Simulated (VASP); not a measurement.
OSZICAR of a VASP run on Al2Pt:

### OSZICAR
```
       N       E                     dE             d eps       ncg     rms          rms(c)
DAV:   1    -0.125871244451E+03   -0.12587E+03   -0.10943E-02  2479   0.486E-01    0.164E-01
DAV:   2    -0.125889987249E+03   -0.18743E-01   -0.14031E-01  2583   0.176E+00    0.469E-01
DAV:   3    -0.125867902045E+03    0.22085E-01   -0.73745E-02  2739   0.131E+00    0.275E-02
DAV:   4    -0.125868047116E+03   -0.14507E-03   -0.14889E-03  2216   0.836E-02    0.878E-03
DAV:   5    -0.125868048722E+03   -0.16061E-05   -0.28242E-05  2179   0.217E-02    0.494E-03
DAV:   6    -0.125868050087E+03   -0.13646E-05   -0.22229E-06  1376   0.654E-03    0.345E-03
DAV:   7    -0.125868050883E+03   -0.79609E-06   -0.69602E-07  1256   0.328E-03
   1 F= -.12586805E+03 E0= -.12586990E+03  d E =0.555965E-02
```

Problem. Which electronic solver shows in the log?

Solution. It is blocked Davidson (ALGO = Normal, or the opening steps of other solvers). The INCAR had ALGO = Normal.

Problem. Can the final energy be trusted as converged?

Solution. Self-consistency was reached. It stopped with EDIFF = 1E-6, NELM = 100 (PBE GGA, plane waves, VASP's PBE PAW potentials (set 64)).

The cell is a thin slab with vacuum, built from PtAl2 (fluorite): (110) face.
